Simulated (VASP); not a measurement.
# Be3TlN (Pm-3m) in VASP: a series of runs, part 2 of 2

VASP 6.6.1.

**3. Relaxation of cell and atoms, PBE**

This run uses another cell than the first one, of 12.05 Å³/atom, 1.116 times its volume.

File INCAR:

```
SYSTEM = Be3TlN
PREC = Accurate ; ENCUT = 600
EDIFF = 1E-7 ; ISMEAR = -1
SIGMA = 0.05 ; LREAL = .False.
LASPH = .True. ; NELM = 100
ALGO = Normal ; ISIF = 3
LWAVE = .False. ; LCHARG = .False.
GGA = PE ; IBRION = 2
NSW = 90 ; EDIFFG = -0.015
```

File KPOINTS:

```
Automatic mesh
0
Gamma
  7 7 7
  0 0 0
```

File POSCAR:

```
Be3TlN
1.0
    3.9200000000      0.0000000000      0.0000000000
    0.0000000000      3.9200000000      0.0000000000
    0.0000000000      0.0000000000      3.9200000000
Tl N Be
1 1 3
Direct
    0.0000000000      0.0000000000      0.0000000000
    0.5000000000      0.5000000000      0.5000000000
    0.5000000000      0.0000000000      0.5000000000
    0.5000000000      0.5000000000      0.0000000000
    0.0000000000      0.5000000000      0.5000000000
```

Potentials or basis: VASP PAW PBE potentials, release 64 (Tl_d, N, Be).

Run with:

```bash
cat potpaw_PBE.64/Tl_d/POTCAR potpaw_PBE.64/N/POTCAR potpaw_PBE.64/Be/POTCAR > POTCAR
mpirun -np 1 vasp_std > vasp.out
```

OUTCAR:

```text
SYSTEM = Be3TlN
   PREC = Accurate
   ENCUT = 600
   EDIFF = 1E-7
   ISMEAR = -1
   LREAL = .False.
   LASPH = .True.
   NELM = 100
   ISIF = 3
   GGA = PE
   IBRION = 2
   NSW = 90
   EDIFFG = -0.015

 ion  position               nearest neighbor table
   1  0.000  0.000  0.000-   3 2.77   4 2.77   5 2.77   3 2.77   5 2.77   4 2.77   5 2.77   5 2.77
                             3 2.77   4 2.77   3 2.77   4 2.77
   2  0.500  0.500  0.500-   3 1.96   4 1.96   5 1.96   4 1.96   3 1.96   5 1.96
   3  0.500  0.000  0.500-   2 1.96   2 1.96   1 2.77   1 2.77   1 2.77   1 2.77
   4  0.500  0.500  0.000-   2 1.96   2 1.96   1 2.77   1 2.77   1 2.77   1 2.77
   5  0.000  0.500  0.500-   2 1.96   2 1.96   1 2.77   1 2.77   1 2.77   1 2.77

  LATTYP: Found a simple cubic cell.
 ALAT       =     3.9200000000

  Lattice vectors:

 A1 = (   3.9200000000,   0.0000000000,   0.0000000000)
 A2 = (   0.0000000000,   3.9200000000,   0.0000000000)
 A3 = (   0.0000000000,   0.0000000000,   3.9200000000)

Analysis of symmetry for initial positions (statically):
=====================================================================
 Subroutine PRICEL returns:
 Original cell was already a primitive cell.

 Routine SETGRP: Setting up the symmetry group for a
 simple cubic supercell.

 Subroutine GETGRP returns: Found 48 space group operations
 (whereof 48 operations were pure point group operations)
 out of a pool of 48 trial point group operations.

The static configuration has the point symmetry O_h .

Analysis of symmetry for dynamics (positions and initial velocities):
=====================================================================
 Subroutine PRICEL returns:
 Original cell was already a primitive cell.

 Routine SETGRP: Setting up the symmetry group for a
 simple cubic supercell.

 Subroutine GETGRP returns: Found 48 space group operations
 (whereof 48 operations were pure point group operations)
 out of a pool of 48 trial point group operations.

The dynamic configuration has the point symmetry O_h .

 Subroutine INISYM returns: Found 48 space group operations
 (whereof 48 operations are pure point group operations),
 and found     1 'primitive' translations

----------------------------------------------------------------------------------------

                                     Primitive cell

  volume of cell :      60.2363

  direct lattice vectors                    reciprocal lattice vectors
     3.920000000  0.000000000  0.000000000     0.255102041  0.000000000  0.000000000
     0.000000000  3.920000000  0.000000000     0.000000000  0.255102041  0.000000000
     0.000000000  0.000000000  3.920000000     0.000000000  0.000000000  0.255102041

  length of vectors
     3.920000000  3.920000000  3.920000000     0.255102041  0.255102041  0.255102041

  position of ions in fractional coordinates (direct lattice)
     0.000000000  0.000000000  0.000000000
     0.500000000  0.500000000  0.500000000
     0.500000000  0.000000000  0.500000000
     0.500000000  0.500000000  0.000000000
     0.000000000  0.500000000  0.500000000

  ion indices of the primitive-cell ions
   primitive index   ion index
                 1           1
                 2           2
                 3           3
                 4           4
                 5           5

----------------------------------------------------------------------------------------

 KPOINTS: Automatic mesh

Automatic generation of k-mesh.
 Grid dimensions read from file:
 generate k-points for:    7    7    7

 Generating k-lattice:

  Cartesian coordinates                     Fractional coordinates (reciprocal lattice)
     0.036443149  0.000000000  0.000000000     0.142857143  0.000000000  0.000000000
     0.000000000  0.036443149  0.000000000     0.000000000  0.142857143  0.000000000
     0.000000000  0.000000000  0.036443149     0.000000000  0.000000000  0.142857143

  Length of vectors
     0.036443149  0.036443149  0.036443149

  Shift w.r.t. Gamma in fractional coordinates (k-lattice)
     0.000000000  0.000000000  0.000000000

 Subroutine IBZKPT returns following result:
 ===========================================

 Found     20 irreducible k-points:

 Following reciprocal coordinates:
            Coordinates               Weight
  0.000000  0.000000  0.000000      1.000000
  0.142857  0.000000  0.000000      6.000000
  0.285714  0.000000  0.000000      6.000000
  0.428571  0.000000  0.000000      6.000000
  0.142857  0.142857  0.000000     12.000000
  0.285714  0.142857  0.000000     24.000000
[... 12 lines left out ...]
  0.428571  0.428571  0.285714     24.000000
  0.428571  0.428571  0.428571      8.000000
   k-points           NKPTS =     20   k-points in BZ     NKDIM =     20   number of bands    NBANDS=     16
   number of dos      NEDOS =    301   number of ions     NIONS =      5
   total plane-waves  NPLWV =  32768
   dimension x,y,z NGX =    32 NGY =   32 NGZ =   32
   dimension x,y,z NGXF=    64 NGYF=   64 NGZF=   64
   ions per type =               1   1   3
   NGX,Y,Z   is equivalent  to a cutoff of  13.57, 13.57, 13.57 a.u.
   NGXF,Y,Z  is equivalent  to a cutoff of  27.14, 27.14, 27.14 a.u.
 SYSTEM =  Be3TlN
   PREC   = accura    normal or accurate (medium, high low for compatibility)
   ISTART =      0    job   : 0-new  1-cont  2-samecut
   ICHARG =      2    charge: 1-file 2-atom 10-const
   ISPIN  =      1    spin polarized calculation?
   LNONCOLLINEAR =      F non collinear calculations
   LSORBIT =      F    spin-orbit coupling
   LASPH  =      T    aspherical Exc in radial PAW
   ENCUT  =  600.0 eV  44.10 Ry    6.64 a.u.   7.83  7.83  7.83*2*pi/ulx,y,z
   NELM   =    100;   NELMIN=  2; NELMDL= -5     # of ELM steps
   EDIFF  = 0.1E-06   stopping-criterion for ELM
   LREAL  =      F    real-space projection
   EDIFFG = -.1E-01   stopping-criterion for IOM
   NSW    =     90    number of steps for IOM
   IBRION =      2    ionic relax: 0-MD 1-quasi-New 2-CG
   NFREE  =      1    steps in history (QN), initial steepest desc. (CG)
   ISIF   =      3    stress and relaxation
   ISYM   =      2    0-nonsym 1-usesym 2-fastsym
   POTIM  = 0.5000    time-step for ionic-motion
   TEBEG  =    0.0;   TEEND  =   0.0 temperature during run
   PSTRESS=    0.0 pullay stress
   NELECT =      24.0000    total number of electrons
   NUPDOWN=      -1.0000    fix difference up-down
   EMIN   =  10.00;   EMAX   =-10.00  energy-range for DOS
   EFERMI =   0.00;   METHOD = LEGACY
   ISMEAR =    -1;   SIGMA  =   0.05  broadening in eV -4-tet -1-fermi 0-gaus
   EFERMI_NEDOS =   21; number of points for ismear=-14 and -15
   IALGO  =     38    algorithm
   IMIX   =      4    mixing-type and parameters
     AMIX     =   0.40;   BMIX     =  1.00
     AMIX_MAG =   1.60;   BMIX_MAG =  1.00
  volume/ion in A,a.u.               =      12.05        81.30
  Fermi-wavevector in a.u.,A,eV,Ry     =   1.204645  2.276449 19.744369  1.451170
  Thomas-Fermi vector in A             =   2.340364
   LORBIT       =      0    0 simple, 1 ext, 2 COOP (PROOUT), +10 PAW based schemes
   GGA     = PE    functional components
   LHFCALC =     F    Hartree Fock is set to
   AEXX    =    0.0000 exact exchange contribution
   IVDW    =     0    specifies the selected vdW correction
   LEPSILON=     F    determine dielectric tensor
   LRPA    =     F    only Hartree local field effects (RPA)
 conjugate gradient relaxation of ions
 non-spin polarized calculation
  energy-cutoff  :      600.00
  volume of cell :       60.24
 maximum number of plane-waves:      2030
 NGX is ok and might be reduce to    32
   NGX = 15   NGY = 15   NGZ = 15

--------------------------------------- Ionic step        1  -------------------------------------------

 number of electron      23.9999994 magnetization

 Free energy of the ion-electron system (eV)
  ---------------------------------------------------
  ext. energy  EPLUGINS =         0.00000000
  ---------------------------------------------------
  free energy    TOTEN  =       -19.94971179 eV

  energy without entropy =      -19.93314364  energy(sigma->0) =      -19.94142772

------------------------ aborting loop because EDIFF is reached ----------------------------------------

  FORCE on cell =-STRESS in cart. coord.  units (eV):
  Direction    XX          YY          ZZ          XY          YZ          ZX
  --------------------------------------------------------------------------------------
  -------------------------------------------------------------------------------------
  Total       -3.9386687     -3.9386687     -3.9386687      0.0000000     -0.0000000      0.0000000
  in kB     -104.7615310   -104.7615310   -104.7615310      0.0000000     -0.0000000      0.0000000
  external PRESSURE =    -104.7615310 kB  Pullay stress =       0.0000000 kB
[... 63 lines left out ...]
  energy  without entropy=      -20.1602949720  energy(sigma->0) =      -20.16743966

--------------------------------------- Ionic step        3  -------------------------------------------

 number of electron      24.0000001 magnetization

 Free energy of the ion-electron system (eV)
  ---------------------------------------------------
  ext. energy  EPLUGINS =         0.00000000
  ---------------------------------------------------
  free energy    TOTEN  =       -20.17528361 eV

  energy without entropy =      -20.16083065  energy(sigma->0) =      -20.16805713

 E-fermi :   8.5932     XC(G=0): -11.1713

 val. band max:        8.5868771100   @ k =   0.1429   0.1429   0.1429
 cond. band min:       8.6688845612   @ k =   0.1429   0.0000   0.0000
 fundamental gap:      0.0820074513
 Fermi energy:         8.5932250008

 k-point     1 :       0.0000    0.0000    0.0000
  band No.  band energies     occupation
      1      -7.8074      2.00000
      2      -3.9664      2.00000
      3      -3.9664      2.00000
      4      -3.6451      2.00000
      5      -3.6451      2.00000
      6      -3.6451      2.00000
[... 8 lines left out ...]
     15      10.4453      0.00000
     16      13.2262      0.00000
[... 391 lines left out ...]
  FREE ENERGIE OF THE ION-ELECTRON SYSTEM (eV)
  ---------------------------------------------------
  free  energy   TOTEN  =       -20.1752836128 eV

  energy  without entropy=      -20.1608306479  energy(sigma->0) =      -20.16805713

 reached required accuracy - stopping structural energy minimisation
```

OSZICAR:

```text
N       E                     dE             d eps       ncg     rms          rms(c)
DAV:   1     0.104884841064E+03    0.10488E+03   -0.13115E+04   648   0.153E+03
DAV:   2    -0.166145875197E+02   -0.12150E+03   -0.12014E+03   808   0.298E+02
DAV:   3    -0.220292366220E+02   -0.54146E+01   -0.53665E+01   880   0.609E+01
[... 29 lines left out ...]
DAV:   4    -0.201753022489E+02    0.42031E-04   -0.97348E-05   816   0.817E-02    0.679E-02
DAV:   5    -0.201752845327E+02    0.17716E-04   -0.41662E-05   672   0.421E-02    0.113E-02
DAV:   6    -0.201752837316E+02    0.80105E-06   -0.10347E-05   688   0.217E-02    0.330E-03
DAV:   7    -0.201752836642E+02    0.67436E-07   -0.14045E-06   688   0.909E-03    0.126E-03
DAV:   8    -0.201752836128E+02    0.51377E-07   -0.75670E-08   336   0.261E-03
   3 F= -.20175284E+02 E0= -.20168057E+02  d E =-.225572E+00
```

CONTCAR:

```text
Be3TlN
   1.00000000000000
     3.7783308207170849    0.0000000000000000    0.0000000000000000
     0.0000000000000000    3.7783308207170849   -0.0000000000000000
     0.0000000000000000   -0.0000000000000000    3.7783308207170849
  Tl              N               Be
     1     1     3
Direct
     0.0000000000000000    0.0000000000000000    0.0000000000000000
     0.5000000000000000    0.5000000000000000    0.5000000000000000
     0.5000000000000000    0.0000000000000000    0.5000000000000000
     0.5000000000000000    0.5000000000000000    0.0000000000000000
     0.0000000000000000    0.5000000000000000    0.5000000000000000

  0.00000000E+00  0.00000000E+00  0.00000000E+00
  0.00000000E+00  0.00000000E+00  0.00000000E+00
  0.00000000E+00  0.00000000E+00  0.00000000E+00
  0.00000000E+00  0.00000000E+00  0.00000000E+00
  0.00000000E+00  0.00000000E+00  0.00000000E+00
```

Run time: 54 s. Hardware: 1 thread of Intel Xeon Platinum 8259CL at 2.50GHz (Skylake/Cascade Lake), shared host; peak memory 0.2 GiB.

What came out:

| Quantity | Value |
| --- | --- |
| Free energy | -20.1753 eV |
| Relaxed volume | 10.79 Å³/atom |
| Relaxed cell | a = 3.778 Å, b = 3.778 Å, c = 3.778 Å, α = 90.00°, β = 90.00°, γ = 90.00° |
| Space group after relaxing (to 0.05 Å) | Pm-3m (No. 221) |
| Energy gained by relaxing | 45.1 meV/atom |
| Ionic steps | 3 |
| Pressure after relaxing | 0.0 GPa |
| Band gap on the k mesh | none (metal or under the smearing width) |

The path:
```
step  energy change (eV)  largest force (eV/Å)  pressure (GPa)  volume (Å³)
   1              0.0000                0.0000          -10.48        60.24
   2             -0.2249                0.0000            0.71        53.63
   3             -0.2256                0.0000            0.01        53.94
```

Final structure:
```yaml
crystal:
  lattice:
    - [3.77833, 0.00000, 0.00000]
    - [0.00000, 3.77833, 0.00000]
    - [0.00000, 0.00000, 3.77833]
  atoms:
    - { symbol: Tl, position: [0.00000, 0.00000, 0.00000] }
    - { symbol: N, position: [0.50000, 0.50000, 0.50000] }
    - { symbol: Be, position: [0.50000, 0.00000, 0.50000] }
    - { symbol: Be, position: [0.50000, 0.50000, 0.00000] }
    - { symbol: Be, position: [0.00000, 0.50000, 0.50000] }
```

Levels at points of the mesh, in eV from the Fermi level:
```tsv
k point	band 9	band 10	band 11	band 12	band 13	band 14	band 15	band 16
(0.00, 0.00, 0.00)	-6.48	-6.48	1.43	1.43	1.43	1.85	1.85	4.63
```
